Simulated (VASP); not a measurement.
# ScGa (F-43m) in VASP: a series of runs

Runs on ScGa. Level: PBE. Tasks: single point, relaxation of cell and atoms.

Everything below comes from runs of VASP 6.6.1. Logs are shortened: lines on timing, memory, paths and dates and some standing lists are left out, and cuts for length are marked.

### Step 1. The cell of the first run

Symmetry: F-43m, No. 216, cubic system. Conventional cell: a = 6.236 Å, b = 6.236 Å, c = 6.236 Å, α = 90.00°, β = 90.00°, γ = 90.00°. Within 3.6 Å of Sc (site symmetry -43m) lie 4 Ga at 2.70 Å. Within 3.6 Å of Ga (site symmetry -43m) lie 4 Sc at 2.70 Å.

The cell was generated, and may not be a known phase.

### Step 2. Single point, PBE

INCAR reads:

```
PREC     = Accurate       # precision mode
ENCUT    = 500            # plane-wave cutoff, eV
EDIFF    = 1E-6           # SCF threshold, eV
ISMEAR   = 0              # smearing method
SIGMA    = 0.1            # smearing width, eV
LREAL    = F              # projectors in reciprocal space
LASPH    = T              # aspherical terms in the spheres
NELM     = 120            # most SCF steps
ALGO     = Normal         # electronic algorithm
ISIF     = 2              # what is computed and relaxed
LWAVE    = F              # write WAVECAR
LCHARG   = F              # write CHGCAR
GGA      = PE             # functional
NBANDS   = 19             # bands
GGA_COMPAT= F
```

KPOINTS reads:

```
regular mesh
0
Gamma
  6 6 6
```

POSCAR reads:

```
ScGa
1.0
    0.0000000000      3.1181360028      3.1181360028
    3.1181360028      0.0000000000      3.1181360028
    3.1181360028      3.1181360028      0.0000000000
Sc Ga
1 1
Direct
    0.0000000000      0.0000000000      0.0000000000
    0.2500000000      0.2500000000      0.2500000000
```

Potentials or basis: VASP PAW PBE potentials, release 64 (Sc_sv, Ga_d).

Command:

```
cat potpaw_PBE.64/Sc_sv/POTCAR potpaw_PBE.64/Ga_d/POTCAR > POTCAR
mpirun -np 1 vasp_std > vasp.out
```

OUTCAR:

```text
PREC = Accurate
   ENCUT = 500
   EDIFF = 1E-6
   ISMEAR = 0
   LREAL = F
   LASPH = T
   NELM = 120
   ISIF = 2
   GGA = PE

 ion  position               nearest neighbor table
   1  0.000  0.000  0.000-   2 2.70   2 2.70   2 2.70   2 2.70
   2  0.250  0.250  0.250-   1 2.70   1 2.70   1 2.70   1 2.70

  LATTYP: Found a face centered cubic cell.
 ALAT       =     6.2362720056

  Lattice vectors:

 A1 = (   0.0000000000,   3.1181360028,   3.1181360028)
 A2 = (   3.1181360028,   0.0000000000,   3.1181360028)
 A3 = (   3.1181360028,   3.1181360028,   0.0000000000)

Analysis of symmetry for initial positions (statically):
=====================================================================
 Subroutine PRICEL returns:
 Original cell was already a primitive cell.

 Routine SETGRP: Setting up the symmetry group for a
 face centered cubic supercell.

 Subroutine GETGRP returns: Found 24 space group operations
 (whereof 24 operations were pure point group operations)
 out of a pool of 48 trial point group operations.

The static configuration has the point symmetry T_d .

Analysis of symmetry for dynamics (positions and initial velocities):
=====================================================================
 Subroutine PRICEL returns:
 Original cell was already a primitive cell.

 Routine SETGRP: Setting up the symmetry group for a
 face centered cubic supercell.

 Subroutine GETGRP returns: Found 24 space group operations
 (whereof 24 operations were pure point group operations)
 out of a pool of 48 trial point group operations.

The dynamic configuration has the point symmetry T_d .

 Subroutine INISYM returns: Found 24 space group operations
 (whereof 24 operations are pure point group operations),
 and found     1 'primitive' translations

----------------------------------------------------------------------------------------

                                     Primitive cell

  volume of cell :      60.6339

  direct lattice vectors                    reciprocal lattice vectors
     0.000000000  3.118136003  3.118136003    -0.160352210  0.160352210  0.160352210
     3.118136003  0.000000000  3.118136003     0.160352210 -0.160352210  0.160352210
     3.118136003  3.118136003  0.000000000     0.160352210  0.160352210 -0.160352210

  length of vectors
     4.409710224  4.409710224  4.409710224     0.277738175  0.277738175  0.277738175

  position of ions in fractional coordinates (direct lattice)
     0.000000000  0.000000000  0.000000000
     0.250000000  0.250000000  0.250000000

  ion indices of the primitive-cell ions
   primitive index   ion index
                 1           1
                 2           2

----------------------------------------------------------------------------------------

 KPOINTS: regular mesh

Automatic generation of k-mesh.
 Grid dimensions read from file:
 generate k-points for:    6    6    6

 Generating k-lattice:

  Cartesian coordinates                     Fractional coordinates (reciprocal lattice)
    -0.026725368  0.026725368  0.026725368     0.166666667  0.000000000  0.000000000
     0.026725368 -0.026725368  0.026725368     0.000000000  0.166666667  0.000000000
     0.026725368  0.026725368 -0.026725368     0.000000000  0.000000000  0.166666667

  Length of vectors
     0.046289696  0.046289696  0.046289696

  Shift w.r.t. Gamma in fractional coordinates (k-lattice)
     0.000000000  0.000000000  0.000000000

 Subroutine IBZKPT returns following result:
 ===========================================

 Found     16 irreducible k-points:

 Following reciprocal coordinates:
            Coordinates               Weight
  0.000000  0.000000  0.000000      1.000000
  0.166667  0.000000  0.000000      8.000000
  0.333333  0.000000  0.000000      8.000000
  0.500000  0.000000  0.000000      4.000000
  0.166667  0.166667  0.000000      6.000000
  0.333333  0.166667  0.000000     24.000000
[... 8 lines left out ...]
 -0.333333  0.333333  0.166667     24.000000
 -0.333333  0.500000  0.166667     12.000000
   k-points           NKPTS =     16   k-points in BZ     NKDIM =     16   number of bands    NBANDS=     19
   number of dos      NEDOS =    301   number of ions     NIONS =      2
   total plane-waves  NPLWV =  32768
   dimension x,y,z NGX =    32 NGY =   32 NGZ =   32
   dimension x,y,z NGXF=    64 NGYF=   64 NGZF=   64
   ions per type =               1   1
   NGX,Y,Z   is equivalent  to a cutoff of  12.06, 12.06, 12.06 a.u.
   NGXF,Y,Z  is equivalent  to a cutoff of  24.13, 24.13, 24.13 a.u.
 SYSTEM =  unknown system
   PREC   = accura    normal or accurate (medium, high low for compatibility)
   ISTART =      0    job   : 0-new  1-cont  2-samecut
   ICHARG =      2    charge: 1-file 2-atom 10-const
   ISPIN  =      1    spin polarized calculation?
   LNONCOLLINEAR =      F non collinear calculations
   LSORBIT =      F    spin-orbit coupling
   LASPH  =      T    aspherical Exc in radial PAW
   ENCUT  =  500.0 eV  36.75 Ry    6.06 a.u.   8.04  8.04  8.04*2*pi/ulx,y,z
   NELM   =    120;   NELMIN=  2; NELMDL= -5     # of ELM steps
   EDIFF  = 0.1E-05   stopping-criterion for ELM
   LREAL  =      F    real-space projection
   EDIFFG = 0.1E-04   stopping-criterion for IOM
   NSW    =      0    number of steps for IOM
   IBRION =     -1    ionic relax: 0-MD 1-quasi-New 2-CG
   NFREE  =      0    steps in history (QN), initial steepest desc. (CG)
   ISIF   =      2    stress and relaxation
   ISYM   =      2    0-nonsym 1-usesym 2-fastsym
   POTIM  = 0.5000    time-step for ionic-motion
   TEBEG  =    0.0;   TEEND  =   0.0 temperature during run
   PSTRESS=    0.0 pullay stress
   NELECT =      24.0000    total number of electrons
   NUPDOWN=      -1.0000    fix difference up-down
   EMIN   =  10.00;   EMAX   =-10.00  energy-range for DOS
   EFERMI =   0.00;   METHOD = LEGACY
   ISMEAR =     0;   SIGMA  =   0.10  broadening in eV -4-tet -1-fermi 0-gaus
   EFERMI_NEDOS =   21; number of points for ismear=-14 and -15
   IALGO  =     38    algorithm
   IMIX   =      4    mixing-type and parameters
     AMIX     =   0.40;   BMIX     =  1.00
     AMIX_MAG =   1.60;   BMIX_MAG =  1.00
  volume/ion in A,a.u.               =      30.32       204.59
  Fermi-wavevector in a.u.,A,eV,Ry     =   1.202007  2.271463 19.657968  1.444820
  Thomas-Fermi vector in A             =   2.337800
   LORBIT       =      0    0 simple, 1 ext, 2 COOP (PROOUT), +10 PAW based schemes
   GGA     = PE    functional components
   LHFCALC =     F    Hartree Fock is set to
   AEXX    =    0.0000 exact exchange contribution
   IVDW    =     0    specifies the selected vdW correction
   LEPSILON=     F    determine dielectric tensor
   LRPA    =     F    only Hartree local field effects (RPA)
 non-spin polarized calculation
 Gauss-broadening in eV      SIGMA  =   0.10
  energy-cutoff  :      500.00
  volume of cell :       60.63
 maximum number of plane-waves:      1572
   NGX = 17   NGY = 17   NGZ = 17

 number of electron      24.0000021 magnetization

 Free energy of the ion-electron system (eV)
  ---------------------------------------------------
  ext. energy  EPLUGINS =         0.00000000
  ---------------------------------------------------
  free energy    TOTEN  =        -7.91684091 eV

  energy without entropy =       -7.89200116  energy(sigma->0) =       -7.90442103

 E-fermi :   1.9596     XC(G=0):  -8.7099

 val. band max:        1.9131034738   @ k =   0.3333   0.1667   0.0000
 cond. band min:       1.9740293534   @ k =   0.3333   0.0000   0.0000
 fundamental gap:      0.0609258796
 Fermi energy:         1.9596391564

 k-point     1 :       0.0000    0.0000    0.0000
  band No.  band energies     occupation
      1     -47.9452      2.00000
      2     -26.5777      2.00000
      3     -26.5777      2.00000
      4     -26.5777      2.00000
      5     -12.5101      2.00000
      6     -12.5101      2.00000
[... 11 lines left out ...]
     18       8.3682      0.00000
     19       8.3682      0.00000

 k-point     2 :       0.1667    0.0000    0.0000
  band No.  band energies     occupation
      1     -47.9449      2.00000
      2     -26.5820      2.00000
      3     -26.5784      2.00000
      4     -26.5784      2.00000
      5     -12.5121      2.00000
      6     -12.5104      2.00000
[... 11 lines left out ...]
     18       7.7331      0.00000
     19       7.7331      0.00000

 k-point     3 :       0.3333    0.0000    0.0000
  band No.  band energies     occupation
      1     -47.9445      2.00000
      2     -26.5904      2.00000
      3     -26.5795      2.00000
      4     -26.5795      2.00000
      5     -12.5164      2.00000
      6     -12.5103      2.00000
[... 11 lines left out ...]
     18       6.7871      0.00000
     19       7.6983      0.00000

 k-point     4 :       0.5000    0.0000    0.0000
  band No.  band energies     occupation
      1     -47.9442      2.00000
      2     -26.5946      2.00000
      3     -26.5802      2.00000
      4     -26.5802      2.00000
      5     -12.5186      2.00000
      6     -12.5099      2.00000
[... 11 lines left out ...]
     18       6.2710      0.00000
     19       7.6107      0.00000

 k-point     5 :       0.1667    0.1667    0.0000
  band No.  band energies     occupation
      1     -47.9449      2.00000
      2     -26.5820      2.00000
      3     -26.5792      2.00000
      4     -26.5792      2.00000
      5     -12.5142      2.00000
      6     -12.5097      2.00000
[... 11 lines left out ...]
     18       6.8632      0.00000
     19       7.9462      0.00000
[... 158 lines left out ...]
      2     -26.5946      2.00000
      3     -26.5837      2.00000
      4     -26.5837      2.00000
      5     -12.5236      2.00000
      6     -12.5085      2.00000
[... 11 lines left out ...]
     18       4.3731      0.00000
     19       8.0106      0.00000

 k-point    14 :       0.5000    0.3333    0.1667
  band No.  band energies     occupation
      1     -47.9441      2.00000
      2     -26.5907      2.00000
      3     -26.5845      2.00000
      4     -26.5815      2.00000
      5     -12.5181      2.00000
      6     -12.5117      2.00000
[... 11 lines left out ...]
     18       5.8945      0.00000
     19       9.0371      0.00000

 k-point    15 :      -0.3333    0.3333    0.1667
  band No.  band energies     occupation
      1     -47.9440      2.00000
      2     -26.5914      2.00000
      3     -26.5865      2.00000
      4     -26.5824      2.00000
      5     -12.5169      2.00000
      6     -12.5146      2.00000
[... 11 lines left out ...]
     18       5.4650      0.00000
     19       9.0380      0.00000

 k-point    16 :      -0.3333    0.5000    0.1667
  band No.  band energies     occupation
      1     -47.9439      2.00000
      2     -26.5921      2.00000
      3     -26.5861      2.00000
      4     -26.5837      2.00000
      5     -12.5200      2.00000
      6     -12.5123      2.00000
[... 11 lines left out ...]
     18       5.1124      0.00000
     19       8.9120      0.00000

------------------------ aborting loop because EDIFF is reached ----------------------------------------

  FORCE on cell =-STRESS in cart. coord.  units (eV):
  Direction    XX          YY          ZZ          XY          YZ          ZX
  --------------------------------------------------------------------------------------
  -------------------------------------------------------------------------------------
  Total        0.0929766      0.0929766      0.0929766     -0.0000000      0.0000000     -0.0000000
  in kB        2.4567951      2.4567951      2.4567951     -0.0000000      0.0000000     -0.0000000
  external PRESSURE =       2.4567951 kB  Pullay stress =       0.0000000 kB

 VOLUME and BASIS-vectors are now :
 -----------------------------------------------------------------------------
  energy-cutoff  :      500.00
  volume of cell :       60.63
      direct lattice vectors                 reciprocal lattice vectors
     0.000000000  3.118136003  3.118136003    -0.160352210  0.160352210  0.160352210
     3.118136003  0.000000000  3.118136003     0.160352210 -0.160352210  0.160352210
     3.118136003  3.118136003  0.000000000     0.160352210  0.160352210 -0.160352210

 POSITION                                       TOTAL-FORCE (eV/Angst)
 -----------------------------------------------------------------------------------
      0.00000      0.00000      0.00000         0.000000      0.000000      0.000000
      1.55907      1.55907      1.55907        -0.000000     -0.000000     -0.000000
 -----------------------------------------------------------------------------------
    total drift:                               -0.000000     -0.000000     -0.000000

  FREE ENERGIE OF THE ION-ELECTRON SYSTEM (eV)
  ---------------------------------------------------
  free  energy   TOTEN  =        -7.9168409104 eV

  energy  without entropy=       -7.8920011588  energy(sigma->0) =       -7.90442103
```

Wall time 19 s (1 thread of Intel Xeon 8481C, shared host); peak memory 0.18 GiB.

What came out:

```yaml
Free_energy: -7.9168 eV
Pressure: 0.2 GPa
Band_gap_on_the_k_mesh: zero (bands 12 and 13 overlap by 0.72 eV)
```

### Step 3. Relaxation of cell and atoms, PBE

This run uses another cell than the first one, of 20.80 Å³/atom.

INCAR reads:

```
SYSTEM = ScGa
PREC = Accurate ; ENCUT = 500
EDIFF = 1E-7 ; ISMEAR = 0
SIGMA = 0.1 ; LREAL = .FALSE.
LASPH = .TRUE. ; NELM = 120
ALGO = Normal ; ISIF = 3
LWAVE = .FALSE. ; LCHARG = .FALSE.
GGA = PE ; IBRION = 2
NSW = 90 ; EDIFFG = -0.04
GGA_COMPAT = .FALSE. ; NELMIN = 4
```

KPOINTS reads:

```
regular mesh
0
G
  6 6 6
  0 0 0
```

POSCAR reads:

```
ScGa
1.0
    0.0000000000      2.7501843800      2.7501843800
    2.7501843800      0.0000000000      2.7501843800
    2.7501843800      2.7501843800      0.0000000000
Sc Ga
1 1
Direct
    0.0000000000      0.0000000000      0.0000000000
    0.2500000000      0.2500000000      0.2500000000
```

Potentials or basis: VASP PAW PBE potentials, release 64 (Sc_sv, Ga_d).

Command:

```
cat potpaw_PBE.64/Sc_sv/POTCAR potpaw_PBE.64/Ga_d/POTCAR > POTCAR
mpirun -np 1 vasp_std > vasp.out
```

It used 44 s of CPU time on 1 thread of Intel Xeon 8481C, on a shared host.

The run converged. Its results:

* Free energy: -7.9009 eV
* Relaxed volume: 30.41 Å³/atom
* Relaxed cell: a = 4.414 Å, b = 4.414 Å, c = 4.414 Å, α = 60.00°, β = 60.00°, γ = 60.00°
* Space group after relaxing (to 0.1 Å): F-43m (No. 216)
* Energy gained by relaxing: 583.8 meV/atom
* Ionic steps: 4
* Pressure after relaxing: 0.0 GPa
* Band gap on the k mesh: zero (bands 12 and 13 overlap by 0.72 eV)

Step by step:
```
step  energy change (eV)  largest force (eV/Å)  pressure (GPa)  volume (Å³)
   1              0.0000                0.0000           26.31        41.60
   2             -1.1298                0.0000           -2.28        65.75
   3             -1.1672                0.0000            0.30        60.23
   4             -1.1677                0.0000           -0.03        60.82
```

Final structure:
```
Sc Ga
1.0
     0.00000    3.12134    3.12134
     3.12134    0.00000    3.12134
     3.12134    3.12134    0.00000
Sc Ga
1 1
Direct
  0.00000 0.00000 0.00000
  0.25000 0.25000 0.25000
```

Levels at points of the mesh, in eV from the Fermi level:
```tsv
k point	band 10	band 11	band 12	band 13	band 14	band 15
(0.00, 0.00, 0.00)	-6.98	-0.19	-0.19	-0.19	1.64	1.64
(0.50, 0.00, 0.00)	-5.69	-2.00	0.04	0.04	1.84	1.84
(0.50, 0.50, 0.00)	-5.23	-1.96	0.53	0.64	0.64	2.00
```

Caveat: the volume moved by over 15 % at a fixed basis, so the end points are rough.

The gap in the log of VASP goes by the Fermi energy; the results here count the filled bands.